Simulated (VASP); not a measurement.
These are LDA (Ceperley-Alder, Perdew-Zunger), VASP's LDA PAW potentials (set 64) (plane waves; VASP) values and carry that method's errors.

Gaps are without spin-orbit coupling.

**Question.** Order these relaxed crystals by band gap, smallest first: P2Ru, Pnnm (58); SiS2, Ibam (72); BeCl2, Ibam (72); ZnCdS2, P-4m2 (115).

**Answer.** P2Ru, Pnnm (58) (0.44 eV), ZnCdS2, P-4m2 (115) (1.38 eV), SiS2, Ibam (72) (2.43 eV), BeCl2, Ibam (72) (6.02 eV)
